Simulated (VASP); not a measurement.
## Metal contacts to MoSe2

How strongly do Au, Ag, Al and Pt bind MoSe2, and where do they put its Fermi level?

Method: optB86b-vdW, no spin polarisation; plane waves and PAW (Mo_sv, Se), in the first sound run; inputs show where later runs differ, in VASP 6.6.1.

### 1. Starting point

The cell holds 3 atoms: 1 Mo and 2 Se. Cell: a = 3.300 Å, b = 3.300 Å, c = 22.000 Å, α = 90.0°, β = 90.0°, γ = 120.0°. Vacuum lies along c.

### 2. Relax the free sheet, optB86b-vdW

The sheet sets the in-plane lattice; the metals are strained to it.

Level: optB86b-vdW, no spin polarisation; plane waves and PAW (Mo_sv, Se).

INCAR

```
SYSTEM = MoSe2
PREC = Accurate
ENCUT = 330
EDIFF = 1E-06
NELM = 120
ISMEAR = 0
SIGMA = 0.05
LREAL = Auto
ALGO = Normal
GGA = MK
AGGAC = 0
LUSE_VDW = .TRUE.
PARAM1 = 0.1234
PARAM2 = 1
LASPH = .TRUE.
NBANDS = 19
LORBIT = 11
LWAVE = .FALSE.
LCHARG = .FALSE.
KPAR = 16
IBRION = 2
NSW = 40
ISIF = 3
EDIFFG = -0.01
POTIM = 0.4
LATTICE_CONSTRAINTS = .TRUE. .TRUE. .FALSE.
```

POSCAR

```
MoSe2
1.0
    3.3000000000      0.0000000000      0.0000000000
   -1.6500000000      2.8578838325      0.0000000000
    0.0000000000      0.0000000000     22.0000000000
Mo Se
1 2
Direct
    0.3333333333      0.6666666667      0.5000000000
    0.6666666667      0.3333333333      0.4240909091
    0.6666666667      0.3333333333      0.5759090909
```

KPOINTS

```
Automatic mesh
0
Gamma
12 12 1
0 0 0
```

The projector-augmented-wave data sets are Mo_sv and Se (PBE family, release 64).

On the command line:

```
> mpirun -np 16 vasp_std
```

What it wrote:

```text
[banner, memory and clock lines left out]
running   16 mpi-ranks, on    1 nodes
[...]
|                                                                             |
|           W    W    AA    RRRRR   N    N  II  N    N   GGGG   !!!           |
|           W    W   A  A   R    R  NN   N  II  NN   N  G    G  !!!           |
|           W    W  A    A  R    R  N N  N  II  N N  N  G       !!!           |
|           W WW W  AAAAAA  RRRRR   N  N N  II  N  N N  G  GGG   !            |
|           WW  WW  A    A  R   R   N   NN  II  N   NN  G    G                |
|           W    W  A    A  R    R  N    N  II  N    N   GGGG   !!!           |
|                                                                             |
|     For optimal performance we recommend to set                             |
|       NCORE = 2 up to number-of-cores-per-socket                            |
|     NCORE specifies how many cores store one orbital (NPAR=cpu/NCORE).      |
|     This setting can greatly improve the performance of VASP for DFT.       |
[...]
DAV:   6    -0.138882560924E+02    0.85549E-06   -0.11367E-05   893   0.148E-02    0.365E-03
DAV:   7    -0.138882557352E+02    0.35718E-06   -0.79431E-07   537   0.605E-03
   2 F= -.13888256E+02 E0= -.13888256E+02  d E =-.705466E-03
 trial-energy change:   -0.000705  1 .order   -0.000708   -0.000903   -0.000513
 step:   2.3128(harm=  2.3128)  dis= 0.00853  next Energy=   -13.888595 (dE=-0.104E-02)
[...]
N       E                     dE             d eps       ncg     rms          rms(c)
DAV:   1    -0.138911965281E+02   -0.29404E-02   -0.97767E-02   738   0.248E+00    0.394E-01
DAV:   2    -0.138894304052E+02    0.17661E-02   -0.19719E-02   767   0.938E-01    0.190E-01
DAV:   3    -0.138886818872E+02    0.74852E-03   -0.50742E-03   770   0.329E-01    0.759E-02
DAV:   4    -0.138885887714E+02    0.93116E-04   -0.75868E-04   750   0.189E-01    0.654E-02
DAV:   5    -0.138885874555E+02    0.13159E-05   -0.40737E-05   897   0.377E-02    0.256E-02
DAV:   6    -0.138885854464E+02    0.20091E-05   -0.19386E-05   902   0.193E-02    0.480E-03
DAV:   7    -0.138885850119E+02    0.43442E-06   -0.13669E-06   532   0.797E-03
   3 F= -.13888585E+02 E0= -.13888585E+02  d E =-.103474E-02
[...]
reached required accuracy - stopping structural energy minimisation
```

Wall time 3.9 min (16 MPI ranks of AMD EPYC 7R43, shared host); peak memory 8.4 GiB; 61 min of CPU time.

The logs omit lines about the potential files and the build; timing stands in the text.

Parts of OUTCAR (step 2):

```text
  Total        0.0221690      0.0221690     -0.1169460      0.0000000      0.0000000      0.0000000
  in kB        0.1720886      0.1720886     -0.9078040      0.0000000      0.0000000      0.0000000
  external PRESSURE =      -0.1878756 kB  Pullay stress =       0.0000000 kB

 POSITION                                       TOTAL-FORCE (eV/Angst)
 -----------------------------------------------------------------------------------
     -0.00000      1.90027     11.00000         0.000000     -0.000000      0.000000
      1.64568      0.95013      9.32147        -0.000000      0.000000     -0.005845
      1.64568      0.95013     12.67853        -0.000000      0.000000      0.005845
 -----------------------------------------------------------------------------------
    total drift:                               -0.000001      0.000001     -0.000000

  FREE ENERGIE OF THE ION-ELECTRON SYSTEM (eV)
  ---------------------------------------------------
  free  energy   TOTEN  =       -13.8885850119 eV

  energy  without entropy=      -13.8885850119  energy(sigma->0) =      -13.88858501

 reached required accuracy - stopping structural energy minimisation

[... 3 further parts left out ...]
[key lines of the parts left out:]
E-fermi :  -1.8266
```

Read from the output:

| Quantity | Value |
| --- | --- |
| energy(sigma→0) of the program | -13.8886 eV |
| volume | 206.397 Å³ |
| ionic steps | 3 |

### 3. Levels of the free sheet, optB86b-vdW

The free sheet gives its levels against the core potential of Mo.

Level: optB86b-vdW, no spin polarisation; plane waves and PAW (Mo_sv, Se).

System, named by how it was started: 2H-MoSe2 monolayer. The cell holds 9 atoms: 3 Mo and 6 Se. Its edges and angles: a = 5.701 Å, b = 5.701 Å, c = 22.000 Å, α = 90.0°, β = 90.0°, γ = 120.0°. It derives from MoSe2 (2H-MoSe2 monolayer). Vacuum lies along c.

INCAR

```
SYSTEM = MoSe2
PREC = Normal
ENCUT = 330
EDIFF = 1E-06
NELM = 120
ISMEAR = 0
SIGMA = 0.05
LREAL = .FALSE.
ALGO = Fast
GGA = MK
AGGAC = 0
LUSE_VDW = .TRUE.
PARAM1 = 0.1234
PARAM2 = 1
LASPH = .TRUE.
NBANDS = 61
LORBIT = 11
LWAVE = .FALSE.
LCHARG = .FALSE.
KPAR = 8
NCORE = 2
IDIPOL = 3
LDIPOL = .TRUE.
DIPOL = 0.5 0.5 0.5
LVHAR = .TRUE.
LVACPOTAV = .TRUE.
NEDOS = 1500
```

POSCAR

```
MoSe2
1.0
    4.9370396103      2.8504011480      0.0000000000
   -4.9370396103      2.8504011480      0.0000000000
    0.0000000000      0.0000000000     22.0000000000
Mo Se
3 6
Direct
    0.3333333333      0.3333333334      0.5000000000
    0.6666666667      0.0000000000      0.5000000000
    0.0000000000      0.6666666667      0.5000000000
    0.3333333333      0.0000000000      0.4237033808
    0.6666666667      0.6666666666      0.4237033808
    0.0000000000      0.3333333333      0.4237033808
    0.3333333333      0.0000000000      0.5762966192
    0.6666666667      0.6666666666      0.5762966192
    0.0000000000      0.3333333333      0.5762966192
```

KPOINTS

```
Automatic mesh
0
Gamma
9 9 1
0 0 0
```

On the command line:

```
> mpirun -np 16 vasp_std
```

What it wrote:

```text
[banner, memory and clock lines left out]
running   16 mpi-ranks, on    1 nodes
[...]
[... a notice as in an earlier step ...]

 [... a notice as in an earlier step ...]

 LDA part: xc-table for (Slater+PW92), standard interpolation
 POSCAR, INCAR and KPOINTS ok, starting setup
[...]
entering main loop
       N       E                     dE             d eps       ncg     rms          rms(c)
DAV:   1     0.470405641611E+03    0.47041E+03   -0.31348E+04  1848   0.705E+02
DAV:   2    -0.151089811285E+01   -0.47192E+03   -0.45142E+03  1979   0.202E+02
DAV:   3    -0.438060459939E+02   -0.42295E+02   -0.41551E+02  1872   0.541E+01
DAV:   4    -0.447154041231E+02   -0.90936E+00   -0.90585E+00  1787   0.823E+00
[...]
RMM:  20    -0.416619637115E+02   -0.10518E-05   -0.22079E-07  1175   0.201E-03    0.338E-04
RMM:  21    -0.416619648042E+02   -0.10927E-05   -0.89268E-08  1113   0.157E-03    0.491E-05
RMM:  22    -0.416619650738E+02   -0.26962E-06   -0.21314E-08   760   0.763E-04
|                                                                             |
|           W    W    AA    RRRRR   N    N  II  N    N   GGGG   !!!           |
|           W    W   A  A   R    R  NN   N  II  NN   N  G    G  !!!           |
|           W    W  A    A  R    R  N N  N  II  N N  N  G       !!!           |
|           W WW W  AAAAAA  RRRRR   N  N N  II  N  N N  G  GGG   !            |
|           WW  WW  A    A  R   R   N   NN  II  N   NN  G    G                |
|           W    W  A    A  R    R  N    N  II  N    N   GGGG   !!!           |
|                                                                             |
|     Did not find any points to average over, which means that no vacuum     |
|     field-free region was found. Please increase the size of  your cell     |
|     in the dimension of the dipole correction to obtain accurate            |
|     workfunction values.                                                    |
|                                                                             |

   1 F= -.41661965E+02 E0= -.41661965E+02  d E =-.294456E-11
```

The job ended after 1.9 min (16 MPI ranks; peak memory 7.8 GiB; 29 min of CPU time).

Parts of OUTCAR (step 3):

```text
  LATTYP: Found a hexagonal cell.
 ALAT       =     5.7008022960
 C/A-ratio  =     3.8591059394

 Subroutine GETGRP returns: Found 12 space group operations
 (whereof 12 operations were pure point group operations)

The static configuration has the point symmetry D_3h.

 Found     12 irreducible k-points:

   k-points           NKPTS =     12   k-points in BZ     NKDIM =     12   number of bands    NBANDS=     61

   dimension x,y,z NGX =    28 NGY =   28 NGZ =   98
   dimension x,y,z NGXF=    56 NGYF=   56 NGZF=  196

   ENCUT  =  330.0 eV  24.25 Ry    4.92 a.u.   8.44  8.44 32.59*2*pi/ulx,y,z

   NELECT =      78.0000    total number of electrons

 dipolmoment           0.000000      0.000000     -0.000000 electrons x Angstroem

 E-fermi :  -1.8951

 k-point     1 :       0.0000    0.0000    0.0000
  band No.  band energies     occupation
    ...
     35      -3.1996      2.00000
     36      -3.1996      2.00000
     37      -2.4587      2.00000
     38      -2.1146      2.00000
     39      -2.1146      2.00000
     40      -0.5811      0.00000
     41      -0.5811      0.00000
     42       0.4318      0.00000
     43       0.4318      0.00000
     44       0.7901      0.00000
    ...

 k-point     2 :       0.1111    0.0000    0.0000
  band No.  band energies     occupation
    ...
     35      -3.3019      2.00000
     36      -3.1086      2.00000
     37      -2.4692      2.00000
     38      -2.2281      2.00000
     39      -2.1995      2.00000
     40      -0.4714      0.00000
     41      -0.4592      0.00000
     42       0.4822      0.00000
     43       0.5200      0.00000
     44       0.6065      0.00000
    ...

Total vdW correction in eV:     11.7351326

  Total        0.0712259      0.0712259     -0.3287388      0.0000000     -0.0000000      0.0000000
  in kB        0.1842991      0.1842991     -0.8506214      0.0000000     -0.0000000      0.0000000
  external PRESSURE =      -0.1606744 kB  Pullay stress =       0.0000000 kB

  energy-cutoff  :      330.00
  volume of cell :      619.19
      direct lattice vectors                 reciprocal lattice vectors
     4.937039610  2.850401148  0.000000000     0.101275266  0.175413906  0.000000000
    -4.937039610  2.850401148  0.000000000    -0.101275266  0.175413906  0.000000000
     0.000000000  0.000000000 22.000000000     0.000000000  0.000000000  0.045454545

 POSITION                                       TOTAL-FORCE (eV/Angst)
 -----------------------------------------------------------------------------------
     -0.00000      1.90027     11.00000        -0.000000      0.000000     -0.000000
      3.29136      1.90027     11.00000        -0.000000      0.000000     -0.000000
     -3.29136      1.90027     11.00000         0.000000      0.000000     -0.000000
      1.64568      0.95013      9.32147         0.000000     -0.000000     -0.007634
      0.00000      3.80053      9.32147        -0.000000      0.000000     -0.007634
     -1.64568      0.95013      9.32147         0.000000      0.000000     -0.007634
      1.64568      0.95013     12.67853         0.000000     -0.000000      0.007634
      0.00000      3.80053     12.67853        -0.000000     -0.000000      0.007634
     -1.64568      0.95013     12.67853         0.000000      0.000000      0.007634
 -----------------------------------------------------------------------------------
    total drift:                                0.000001     -0.000041      0.000003

  FREE ENERGIE OF THE ION-ELECTRON SYSTEM (eV)
  ---------------------------------------------------
  free  energy   TOTEN  =       -41.6619650738 eV

  energy  without entropy=      -41.6619650738  energy(sigma->0) =      -41.66196507

Total vdW correction in eV:     11.7351324

 vacuum level on the upper side and lower side of the slab         3.362         3.362

 total charge
# of ion       s       p       d       tot
------------------------------------------
    1        2.273   6.181   3.944  12.398
    2        2.273   6.181   3.944  12.398
    3        2.273   6.181   3.944  12.398
    4        1.481   2.327   0.061   3.869
    5        1.481   2.327   0.061   3.869
    6        1.481   2.327   0.061   3.869
    7        1.481   2.327   0.061   3.869
    8        1.481   2.327   0.061   3.869
    9        1.481   2.327   0.061   3.869
--------------------------------------------------
tot         15.707  32.506  12.198  60.411

[... 7 further parts left out ...]
```

Numbers from this step:

| Quantity | Value |
| --- | --- |
| energy(sigma→0) of the program | -41.6620 eV |
| highest filled level below the vacuum, upper and lower side | 5.48, 5.48 eV |

### 4. Relax the metal slab, optB86b-vdW

One member in full, Al: the two lower layers are held.

Level: optB86b-vdW; plane waves and PAW (Al).

System, named by how it was started: Al slab. The cell holds 16 atoms: 16 Al. Cell: a = 5.701 Å, b = 5.701 Å, c = 30.098 Å, α = 90.0°, β = 90.0°, γ = 120.0°. It derives from Al. Vacuum lies along c.

INCAR

```
SYSTEM = Al
PREC = Normal
ENCUT = 330
EDIFF = 1E-05
NELM = 120
ISMEAR = 1
SIGMA = 0.1
LREAL = Auto
ALGO = Fast
GGA = MK
AGGAC = 0
LUSE_VDW = .TRUE.
PARAM1 = 0.1234
PARAM2 = 1
LASPH = .TRUE.
NBANDS = 40
LORBIT = 11
LWAVE = .FALSE.
LCHARG = .FALSE.
KPAR = 4
IBRION = 2
NSW = 30
ISIF = 2
EDIFFG = -0.03
POTIM = 0.4
MAXMIX = 40
IDIPOL = 3
LDIPOL = .TRUE.
DIPOL = 0.5 0.5 0.383
```

POSCAR

```
Al
1.0
    4.9370396100      2.8504011480      0.0000000000
   -4.9370396100      2.8504011480      0.0000000000
    0.0000000000      0.0000000000     30.0981896870
Al
16
Selective dynamics
Direct
    0.0000000000      0.0000000000      0.2657967170  F F F
    0.0000000000      0.5000000000      0.2657967170  F F F
    0.5000000000      0.0000000000      0.2657967170  F F F
    0.5000000000      0.5000000000      0.2657967170  F F F
    0.1666666670      0.3333333330      0.3437763620  F F F
    0.1666666670      0.8333333330      0.3437763620  F F F
    0.6666666670      0.3333333330      0.3437763620  F F F
    0.6666666670      0.8333333330      0.3437763620  F F F
    0.3333333330      0.1666666670      0.4217560070  T T T
    0.3333333330      0.6666666670      0.4217560070  T T T
    0.8333333330      0.1666666670      0.4217560070  T T T
    0.8333333330      0.6666666670      0.4217560070  T T T
    0.0000000000      0.0000000000      0.4997356520  T T T
    0.0000000000      0.5000000000      0.4997356520  T T T
    0.5000000000      0.0000000000      0.4997356520  T T T
    0.5000000000      0.5000000000      0.4997356520  T T T
```

KPOINTS

```
Automatic mesh
0
Gamma
6 6 1
0 0 0
```

The projector-augmented-wave data sets are Al (PBE family, release 64).

On the command line:

```
> mpirun -np 4 vasp_std
```

What it wrote:

```text
[banner, memory and clock lines left out]
running    4 mpi-ranks, on    1 nodes
[...]
[... a notice as in an earlier step ...]

 [... a notice as in an earlier step ...]

 LDA part: xc-table for (Slater+PW92), standard interpolation
 POSCAR, INCAR and KPOINTS ok, starting setup
[...]
entering main loop
       N       E                     dE             d eps       ncg     rms          rms(c)
DAV:   1     0.157186681974E+03    0.15719E+03   -0.11029E+04   560   0.586E+02
DAV:   2    -0.289710968794E+02   -0.18616E+03   -0.17578E+03   792   0.130E+02
DAV:   3    -0.383223715221E+02   -0.93513E+01   -0.90169E+01   688   0.292E+01
DAV:   4    -0.387143810799E+02   -0.39201E+00   -0.39144E+00   912   0.724E+00
[...]
RMM:  19    -0.364527823853E+02   -0.99220E-04   -0.18724E-05   394   0.106E-02    0.127E-03
RMM:  20    -0.364528518667E+02   -0.69481E-04   -0.16885E-05   372   0.871E-03    0.156E-03
RMM:  21    -0.364528559263E+02   -0.40596E-05   -0.10052E-06   291   0.508E-03
   1 F= -.36452856E+02 E0= -.36452131E+02  d E =-.364529E+02
[... from here on, the cycles between the ionic steps are left out ...]
   2 F= -.36455245E+02 E0= -.36454721E+02  d E =-.238891E-02
   3 F= -.36458352E+02 E0= -.36458368E+02  d E =-.549568E-02
   4 F= -.36458367E+02 E0= -.36458403E+02  d E =-.551147E-02
   5 F= -.36458987E+02 E0= -.36459070E+02  d E =-.619849E-03
   6 F= -.36460368E+02 E0= -.36460558E+02  d E =-.200062E-02
   7 F= -.36462519E+02 E0= -.36462872E+02  d E =-.415126E-02
[...]
reached required accuracy - stopping structural energy minimisation
```

The job ended after 14 min (4 MPI ranks; peak memory 3.6 GiB).

OUTCAR, selected parts (step 4):

```text
  Total       -4.3581994     -4.3581994     -0.2250609      0.0000000     -0.0000000     -0.0000000
  in kB       -8.2427990     -8.2427990     -0.4256647      0.0000000     -0.0000000     -0.0000000
  external PRESSURE =      -5.6370876 kB  Pullay stress =       0.0000000 kB

 POSITION                                       TOTAL-FORCE (eV/Angst)
 -----------------------------------------------------------------------------------
      0.00000      0.00000      8.00000        -0.000000     -0.000000     -0.000625
     -2.46852      1.42520      8.00000        -0.000000      0.000000     -0.000625
      2.46852      1.42520      8.00000        -0.000000      0.000000     -0.000625
      0.00000      2.85040      8.00000        -0.000000      0.000000     -0.000625
     -0.82284      1.42520     10.34705         0.000000     -0.000000      0.004763
     -3.29136      2.85040     10.34705         0.000000      0.000000      0.004763
      1.64568      2.85040     10.34705         0.000000     -0.000000      0.004763
     -0.82284      4.27560     10.34705         0.000000     -0.000000      0.004763
      0.82284      1.42520     12.65687         0.000000     -0.000000      0.014274
     -1.64568      2.85040     12.65687         0.000000     -0.000000      0.014274
      3.29136      2.85040     12.65687         0.000000     -0.000000      0.014274
      0.82284      4.27560     12.65687         0.000000     -0.000000      0.014274
     -0.00000      0.00000     15.00998         0.000000     -0.000000     -0.018412
     -2.46852      1.42520     15.00998         0.000000     -0.000000     -0.018412
      2.46852      1.42520     15.00998         0.000000     -0.000000     -0.018412
      0.00000      2.85040     15.00998         0.000000     -0.000000     -0.018412
 -----------------------------------------------------------------------------------
    total drift:                               -0.000004      0.000002     -0.029781

  FREE ENERGIE OF THE ION-ELECTRON SYSTEM (eV)
  ---------------------------------------------------
  free  energy   TOTEN  =       -36.4625186527 eV

  energy  without entropy=      -36.4635780304  energy(sigma->0) =      -36.46287178

[... 1 part as in an earlier step ...]

[... 3 further parts left out ...]
[key lines of the parts left out:]
E-fermi :  -0.3494
```

Read from the output:

| Property | Result |
| --- | --- |
| energy(sigma→0) of the program | -36.4629 eV |
| ionic steps | 7 |

(Part 1 of 3 ends here.)

[Lines on the potential files, build, host, timing and source positions are cut from VASP's logs without a mark.]

[Logs are printed without paths, hosts, clocks, repeated set-up lines and the standing remarks that a program may print on its own settings, such as how far it seeks lower states.]

[Hosts, paths, dates, database ids (printed as entryN), source tags and the programs' standing remarks are cut or masked in the printed files.]

[In band tables of VASP the shares of atoms and orbitals are scaled to a sum of 1 inside the atoms' spheres.]
